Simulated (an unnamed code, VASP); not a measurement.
# KSrH3 in two plane-wave programs, part 2 of 3

Aim: how closely do two programs agree when they are given the same cell, functional and k mesh? The cell is generated by rule, not measured, and may not be a known phase. The cell is taken from a series of runs on this material, whose earlier steps may have relaxed, scaled, displaced or heated it; both programs get it as it stands.

VASP 6.6.1 and the unnamed code.

So far: The starting structure; the unnamed code: zone-centre phonons, PBEsol.

## (3) VASP: zone-centre phonons, PBEsol

Level of this step: PBEsol; plane waves and PAW (K_sv, Sr_sv, H); invented cell (VASP).

The same cell, functional and mesh now go to VASP, with its own data sets.

Lines of VASP's logs that name or quote its potential files are left out.

File INCAR:

```
SYSTEM = KSrH3
PREC = Accurate
ENCUT = 500
EDIFF = 1E-08
NELM = 120
ISMEAR = 0
SIGMA = 0.01
LREAL = .FALSE.
ALGO = Normal
GGA = PS
NBANDS = 17
LORBIT = 11
LWAVE = .FALSE.
LCHARG = .FALSE.
ISIF = 2
IBRION = 8
LASPH = .TRUE.
GGA_COMPAT = .FALSE.
EFERMI = MIDGAP
KPAR = 2
```

File POSCAR:

```
KSrH3
1.0
    4.7212170871      0.0000000000      0.0000000000
    0.0000000000      4.7212170871      0.0000000000
    0.0000000000      0.0000000000      4.7212170871
K Sr H
1 1 3
Direct
    0.0000000000      0.0000000000      0.0000000000
    0.5000000000      0.5000000000      0.5000000000
    0.5000000000      0.5000000000      0.0000000000
    0.5000000000      0.0000000000      0.5000000000
    0.0000000000      0.5000000000      0.5000000000
```

File KPOINTS:

```
Automatic mesh
0
Gamma
4 4 4
0 0 0
```

PAW data sets: K_sv, Sr_sv and H (PBE family, release 64).

Launch:

```
mpirun -np 2 vasp_std
```

What it wrote:

```text
[banner, memory and clock lines left out]
running    2 mpi-ranks, on    1 nodes
 distrk:  each k-point on    1 cores,    2 groups
 distr:  one band on    1 cores,    1 groups

 POSCAR found type information on POSCAR K SrH
 POSCAR found :  3 types and       5 ions
|                                                                             |
|               ----> ADVICE to this user running VASP <----                  |
|                                                                             |
|     You enforced a specific xc type in the INCAR file but a different       |
|     [... a line on the potential file left out ...]
|     I HOPE YOU KNOW WHAT YOU ARE DOING!                                     |
|                                                                             |

 LDA part: xc-table for (Slater+PW92), standard interpolation
 POSCAR, INCAR and KPOINTS ok, starting setup
 FFT: planning ... GRIDC
 FFT: planning ... GRID_SOFT
 FFT: planning ... GRID
 WAVECAR not read
 entering main loop
       N       E                     dE             d eps       ncg     rms          rms(c)
DAV:   1     0.113156122116E+03    0.11316E+03   -0.10001E+04   340   0.111E+03
DAV:   2    -0.745903465816E+01   -0.12062E+03   -0.11840E+03   419   0.267E+02
DAV:   3    -0.157920635432E+02   -0.83330E+01   -0.83164E+01   647   0.551E+01
DAV:   4    -0.159527570708E+02   -0.16069E+00   -0.16063E+00   477   0.688E+00
DAV:   5    -0.159583741181E+02   -0.56170E-02   -0.56169E-02   574   0.739E-01    0.222E+01
DAV:   6    -0.147147465083E+02    0.12436E+01   -0.13227E+00   407   0.412E+00    0.135E+01
DAV:   7    -0.143457503135E+02    0.36900E+00   -0.20328E+00   410   0.508E+00    0.220E+00
DAV:   8    -0.143402053136E+02    0.55450E-02   -0.21123E-01   471   0.200E+00    0.551E-01
DAV:   9    -0.143392071953E+02    0.99812E-03   -0.44732E-03   520   0.274E-01    0.322E-01
DAV:  10    -0.143388228521E+02    0.38434E-03   -0.69553E-04   462   0.146E-01    0.374E-01
DAV:  11    -0.143387450341E+02    0.77818E-04   -0.53249E-04   477   0.121E-01    0.170E-01
DAV:  12    -0.143387454902E+02   -0.45606E-06   -0.50537E-05   573   0.352E-02    0.763E-02
DAV:  13    -0.143387472902E+02   -0.18000E-05   -0.77153E-06   476   0.162E-02    0.277E-02
DAV:  14    -0.143387477757E+02   -0.48554E-06   -0.17560E-06   559   0.726E-03    0.163E-03
DAV:  15    -0.143387477705E+02    0.52319E-08   -0.73176E-08   447   0.199E-03
   1 F= -.14338748E+02 E0= -.14338748E+02  d E =0.000000E+00
 Linear response reoptimize wavefunctions to high precision
DAV:   1    -0.143387477644E+02    0.60854E-08   -0.49923E-09   534   0.353E-04
DAV:   2    -0.143387477645E+02   -0.88676E-10   -0.77399E-11   294   0.470E-05
 Linear response DOF=           4
 Linear response progress:
  Degree of freedom:   1/  4
       N       E                     dE             d eps       ncg     rms          rms(c)
RMM:   1    -0.314205636145E+00   -0.31421E+00    0.21514E-01   919   0.305E+00
RMM:   2    -0.316754278335E+00   -0.25486E-02   -0.28720E-02  1076   0.679E-01    0.407E-02
RMM:   3    -0.318825910621E+00   -0.20716E-02   -0.43209E-03  1212   0.212E-01    0.410E-02
RMM:   4    -0.318873484658E+00   -0.47574E-04   -0.71054E-05  1282   0.304E-02    0.322E-02
RMM:   5    -0.318889914914E+00   -0.16430E-04   -0.19004E-05  1115   0.226E-02    0.364E-03
RMM:   6    -0.318901378166E+00   -0.11463E-04   -0.33675E-06  1293   0.625E-03    0.262E-03
RMM:   7    -0.318912895998E+00   -0.11518E-04   -0.87594E-07  1319   0.280E-03    0.722E-04
RMM:   8    -0.318913624847E+00   -0.72885E-06    0.44531E-07  1345   0.126E-03    0.241E-04
RMM:   9    -0.318912380907E+00    0.12439E-05    0.32342E-06  1346   0.759E-04    0.102E-04
RMM:  10    -0.318912271184E+00    0.10972E-06    0.13206E-06  1444   0.492E-04    0.993E-05
RMM:  11    -0.318911899447E+00    0.37174E-06    0.11365E-06  1365   0.390E-04    0.436E-05
RMM:  12    -0.318911799313E+00    0.10013E-06    0.59845E-07  1385   0.331E-04    0.175E-05
RMM:  13    -0.318911793760E+00    0.55531E-08    0.50375E-07  1415   0.291E-04    0.172E-05
RMM:  14    -0.318911767166E+00    0.26594E-07    0.25581E-07  1359   0.268E-04    0.119E-05
RMM:  15    -0.318911765016E+00    0.21498E-08    0.20925E-07  1356   0.257E-04    0.123E-05
RMM:  16    -0.318911739699E+00    0.25317E-07    0.12404E-07  1353   0.248E-04    0.398E-06
RMM:  17    -0.318911742913E+00   -0.32139E-08    0.90940E-08  1245   0.242E-04    0.463E-06
 first order change of Fermi-energy  -0.41453E-04
 force on displaced ion       1 direction 1 :  -0.237   0.000  -0.000
 Linear response progress:
  Degree of freedom:   2/  4
       N       E                     dE             d eps       ncg     rms          rms(c)
RMM:   1    -0.299503074306E+00   -0.29950E+00    0.83002E-01   926   0.361E+00
RMM:   2    -0.301986274646E+00   -0.24832E-02   -0.33132E-02  1110   0.677E-01    0.199E-01
RMM:   3    -0.303184432730E+00   -0.11982E-02   -0.26196E-03  1185   0.216E-01    0.154E-01
RMM:   4    -0.303387259520E+00   -0.20283E-03   -0.35023E-04  1132   0.935E-02    0.446E-02
RMM:   5    -0.303573877522E+00   -0.18662E-03   -0.58140E-05  1265   0.342E-02    0.141E-02
RMM:   6    -0.303693762313E+00   -0.11988E-03   -0.13393E-05  1196   0.165E-02    0.526E-03
RMM:   7    -0.303652268409E+00    0.41494E-04   -0.35308E-06  1303   0.630E-03    0.844E-04
RMM:   8    -0.303650300495E+00    0.19679E-05   -0.88981E-07  1394   0.257E-03    0.526E-04
RMM:   9    -0.303645392609E+00    0.49079E-05   -0.30907E-06  1397   0.131E-03    0.200E-04
RMM:  10    -0.303644432291E+00    0.96032E-06   -0.31952E-06  1414   0.837E-04    0.691E-05
RMM:  11    -0.303644167111E+00    0.26518E-06   -0.47524E-07  1494   0.540E-04    0.396E-05
RMM:  12    -0.303644260585E+00   -0.93474E-07    0.37013E-07  1460   0.392E-04    0.280E-05
RMM:  13    -0.303644190329E+00    0.70256E-07   -0.35289E-07  1490   0.327E-04    0.205E-05
RMM:  14    -0.303644107005E+00    0.83324E-07    0.79552E-09  1431   0.293E-04    0.906E-06
RMM:  15    -0.303644169293E+00   -0.62288E-07   -0.19068E-07  1392   0.273E-04    0.954E-06
RMM:  16    -0.303644162121E+00    0.71726E-08   -0.20848E-07  1369   0.259E-04    0.101E-05
RMM:  17    -0.303644155625E+00    0.64958E-08   -0.18308E-07  1312   0.252E-04    0.972E-06
 first order change of Fermi-energy   0.22295E-03
 force on displaced ion       2 direction 1 :  -5.688   0.000  -0.000
 Linear response progress:
  Degree of freedom:   3/  4
       N       E                     dE             d eps       ncg     rms          rms(c)
RMM:   1    -0.162180636869E-01   -0.16218E-01   -0.92704E-03  1555   0.289E-01
RMM:   2    -0.161496970915E-01    0.68367E-04   -0.34046E-04  1725   0.573E-02    0.109E-01
RMM:   3    -0.164568199402E-01   -0.30712E-03   -0.13891E-04  1537   0.379E-02    0.542E-02
RMM:   4    -0.171016802754E-01   -0.64486E-03   -0.13417E-04  1544   0.393E-02    0.997E-03
RMM:   5    -0.171907556098E-01   -0.89075E-04   -0.11690E-05  1813   0.114E-02    0.372E-03
RMM:   6    -0.171717604229E-01    0.18995E-04   -0.36388E-06  1835   0.409E-03    0.115E-03
RMM:   7    -0.171778366719E-01   -0.60762E-05   -0.17684E-06  1861   0.222E-03    0.264E-04
RMM:   8    -0.171760760523E-01    0.17606E-05   -0.47744E-07  1953   0.932E-04    0.295E-04
RMM:   9    -0.171762910025E-01   -0.21495E-06   -0.92545E-07  1928   0.502E-04    0.521E-05
RMM:  10    -0.171765457814E-01   -0.25478E-06   -0.55863E-07  2097   0.244E-04    0.582E-05
RMM:  11    -0.171764592512E-01    0.86530E-07   -0.26562E-07  2065   0.136E-04    0.423E-06
RMM:  12    -0.171764150343E-01    0.44217E-07   -0.14966E-07  2167   0.739E-05    0.886E-06
RMM:  13    -0.171764107301E-01    0.43041E-08   -0.95771E-08  2070   0.457E-05    0.576E-06
 first order change of Fermi-energy  -0.70870E-03
 force on displaced ion       3 direction 1 :   0.012   0.000   0.000
 Linear response progress:
  Degree of freedom:   4/  4
       N       E                     dE             d eps       ncg     rms          rms(c)
RMM:   1    -0.161312330632E-01   -0.16131E-01    0.12259E-03  1137   0.352E-01
RMM:   2    -0.162492497989E-01   -0.11802E-03   -0.78416E-04  1179   0.569E-02    0.309E-01
RMM:   3    -0.166015925349E-01   -0.35234E-03   -0.22746E-04  1059   0.457E-02    0.162E-01
RMM:   4    -0.172582783533E-01   -0.65669E-03   -0.14201E-04  1065   0.399E-02    0.852E-03
RMM:   5    -0.173541394749E-01   -0.95861E-04   -0.15773E-05  1251   0.119E-02    0.363E-03
RMM:   6    -0.173685543015E-01   -0.14415E-04   -0.30374E-06  1236   0.441E-03    0.274E-03
RMM:   7    -0.173664769154E-01    0.20774E-05   -0.60064E-07  1182   0.247E-03    0.204E-03
RMM:   8    -0.173719917262E-01   -0.55148E-05    0.36808E-07  1280   0.106E-03    0.345E-04
RMM:   9    -0.173723859291E-01   -0.39420E-06   -0.11252E-06  1335   0.475E-04    0.170E-04
RMM:  10    -0.173723727049E-01    0.13224E-07    0.70521E-07  1293   0.259E-04    0.560E-05
RMM:  11    -0.173721448524E-01    0.22785E-06   -0.52553E-07  1339   0.143E-04    0.606E-05
RMM:  12    -0.173721804072E-01   -0.35555E-07    0.27289E-07  1358   0.851E-05    0.341E-05
RMM:  13    -0.173721894809E-01   -0.90737E-08   -0.20729E-07  1301   0.573E-05    0.426E-05
RMM:  14    -0.173721734500E-01    0.16031E-07    0.11115E-07  1214   0.440E-05    0.532E-05
RMM:  15    -0.173722551620E-01   -0.81712E-07   -0.42028E-08  1211   0.436E-05    0.566E-06
RMM:  16    -0.173722567729E-01   -0.16109E-08    0.37622E-08  1136   0.326E-05    0.889E-06
 first order change of Fermi-energy  -0.21100E-03
 force on displaced ion       3 direction 3 :  -0.000   0.000  -4.887
 Linear response finished
```

(Continued in part 3 of 3.)

[Lines on the potential files, build, host, timing and source positions are cut from VASP's logs without a mark.]

[Logs are printed without paths, hosts, clocks, repeated set-up lines and the standing remarks that a program may print on its own settings, such as how far it seeks lower states.]

[Hosts, paths, dates, database ids (printed as entryN), source tags and the programs' standing remarks are cut or masked in the printed files.]

[VASP runs that did not converge can be left out without a line of their own.]
